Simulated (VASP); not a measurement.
```xyz
63
Lattice="7.2489 0.0000 0.0000 0.0000 7.2489 0.0000 0.0000 0.0000 7.2489" Properties=species:S:1:pos:R:3 pbc="T T T"
B      3.6244     0.0000     0.0000
B      5.4397     1.8041    -0.0165
B      5.4385     0.0079     1.8268
B      0.0000     0.0000     0.0000
B      1.8122     1.8122     0.0000
B      3.6462     3.6740    -0.0245
B      5.4367     5.4367     0.0000
B      1.8122     0.0000     1.8122
B      3.6143     1.8394     1.8388
B      5.4150     3.5933     1.8093
B      3.6075     0.0345     3.6360
B      5.4047     1.8241     3.6221
B      5.4367     0.0000     5.4367
B      0.0000     3.6244     0.0000
B      1.8122     5.4367     0.0000
B      0.0000     1.8122     1.8122
B      1.8113     3.5780     1.7937
B      3.6112     5.4696     1.7898
B      0.0000     0.0000     3.6244
B      1.8291     1.8562     3.6531
B      5.4442     5.4352     3.6045
B      1.8122     0.0000     5.4367
B      3.6145     1.7867     5.4390
B      5.4490     3.6719     5.4221
B      0.0000     5.4367     1.8122
B      0.0000     3.6244     3.6244
B      1.8122     5.4367     3.6244
B      0.0000     1.8122     5.4367
B      1.8122     3.6244     5.4367
B      3.6244     5.4367     5.4367
B      0.0000     5.4367     5.4367
N      4.4846     0.8668     0.9156
N      6.3551     2.7121     0.9298
N      6.3919     0.9382     2.7096
N      0.9061     0.9061     0.9061
N      2.7642     2.7086     0.8777
N      4.5477     4.5405     0.9279
N      6.3428     6.3428     0.9061
N      2.7057     0.9271     2.6765
N      6.3262     4.5541     2.6872
N      4.5692     0.9539     4.5643
N      6.3332     2.7426     4.5632
N      6.3428     0.9061     6.3428
N      0.9061     4.5306     0.9061
N      2.7183     6.3428     0.9061
N      0.9061     2.7183     2.7183
N      2.7547     4.5364     2.7230
N      4.5306     6.3428     2.7183
N      0.9061     0.9061     4.5306
N      2.7434     2.7180     4.4847
N      4.5373     4.4917     4.4867
N      6.3428     6.3428     4.5306
N      2.7183     0.9061     6.3428
N      4.5306     2.7183     6.3428
N      6.3428     4.5306     6.3428
N      0.9061     6.3428     2.7183
N      0.9061     4.5306     4.5306
N      2.7183     6.3428     4.5306
N      0.9061     2.7183     6.3428
N      2.7183     4.5306     6.3428
N      4.5306     6.3428     6.3428
N      0.9061     6.3428     6.3428
C      3.6562     3.5757     3.6295
```
Cell charge +1.

The numbers are results of PBE GGA, VASP's PBE PAW potentials (set 64) (plane waves; VASP), not measurements. Settings: PREC = Normal, LREAL = Auto, ISYM = 0, NELECT = 251.0, EDIFF = 1E-5, 400 eV cut-off, 1×1×1 Γ-centred mesh, Gaussian smearing of 0.050 eV, potentials B N C. Starting moments (MAGMOM): 63*0.0476. The cell's moment is fixed (NUPDOWN = 3).

The cell is charged, with a uniform compensating background. The supercell is sampled at Γ alone, which is coarse: total energies, pressure and levels can be off, energies of defects by several tenths of an eV.

Task: The ions are relaxed. What does this cell relax into?

Result: 
```xyz
63
Lattice="7.2489 0.0000 0.0000 0.0000 7.2489 0.0000 0.0000 0.0000 7.2489" Properties=species:S:1:pos:R:3 pbc="T T T"
B      3.6176     7.2400     7.2340
B      5.4443     1.8098     7.2365
B      5.4430     0.0039     1.8020
B      7.2488     0.0051     0.0001
B      1.8089     1.8061     7.2374
B      3.6235     3.6304     7.2396
B      5.4474     5.4441     7.2380
B      1.8137     7.2486     1.7969
B      3.5695     1.7434     1.6886
B      5.5065     3.6806     1.6918
B      3.6261     0.0164     3.6198
B      5.6809     1.5726     3.8517
B      5.4520     0.0000     5.4325
B      0.0134     3.6362     7.2345
B      1.8108     5.4431     0.0046
B      0.0005     1.8111     1.8022
B      1.8130     3.6121     1.8190
B      3.6418     5.4406     1.8189
B      0.0037     0.0013     3.6305
B      1.8231     1.8287     3.6041
B      5.4254     5.4308     3.6043
B      1.8177     0.0168     5.4302
B      3.6357     1.8218     5.4301
B      5.4320     3.6183     5.4301
B      0.0042     5.4393     1.7970
B      7.2371     3.6282     3.6197
B      1.7920     5.4620     3.6501
B      0.0047     1.8016     5.4320
B      1.7868     3.6594     5.4575
B      3.5946     5.4669     5.4577
B      7.2371     5.4366     5.4306
N      4.5352     0.9076     0.8911
N      6.3461     2.7185     0.8913
N      6.3568     0.8969     2.6963
N      0.9117     0.9090     0.9018
N      2.7303     2.7296     0.9057
N      4.5241     4.5233     0.9056
N      6.3448     6.3417     0.9017
N      2.7509     0.9418     2.7091
N      6.3117     4.5029     2.7094
N      4.5182     0.9077     4.5326
N      6.3459     2.7358     4.5322
N      6.3492     0.9047     6.3449
N      0.9152     4.5318     0.9127
N      2.7219     6.3384     0.9126
N      0.9053     2.7221     2.7138
N      2.7352     4.5189     2.7658
N      4.5320     6.3485     2.7138
N      0.9291     0.9207     4.5216
N      2.7304     2.7798     4.5158
N      4.4742     4.5236     4.5162
N      6.3333     6.3250     4.5220
N      2.7218     0.9196     6.3326
N      4.5313     2.7226     6.3342
N      6.3344     4.5320     6.3328
N      0.9147     6.3388     2.7162
N      0.8951     4.5389     4.5286
N      2.7151     6.3587     4.5284
N      0.9150     2.7254     6.3413
N      2.7107     4.5429     6.3467
N      4.5285     6.3385     6.3416
N      0.9056     6.3486     6.3393
C      3.4922     3.7621     3.7573
```
Cell charge +1. The cell ends with 3.00 μB, on the first 30 sites 0.01 0.01 0.01 0.01 0.01 0.01 0.01 0.01 0.18 0.19 0.01 0.25 0.01 0.02 0.01 0.01 0.01 0.01 0.01 0.01 0.01 0.01 0.01 0.01 0.01 0.01 0.03 0.01 0.03 0.03 μB.

Task: How much energy does the relaxation gain?

Result: The energy (σ→0) changes by -37.6 meV/atom, in 29 ionic steps.

The cell is a supercell with a defect, built from BN (zinc blende): C_B-vac_N, charge +1.
